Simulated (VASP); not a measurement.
Level of theory: PBEsol GGA, VASP's PBE PAW potentials (set 64) (plane waves; VASP 6.6.1).

Gaps are without spin-orbit coupling.

Q: Order these relaxed crystals by band gap, smallest first: GaN, P6_3mc (186); Li2Se, Fm-3m (225); PbSe, Cmcm (63); BN, R3m (160).

A: PbSe, Cmcm (63) (0.70 eV), GaN, P6_3mc (186) (1.91 eV), Li2Se, Fm-3m (225) (2.81 eV), BN, R3m (160) (4.13 eV)
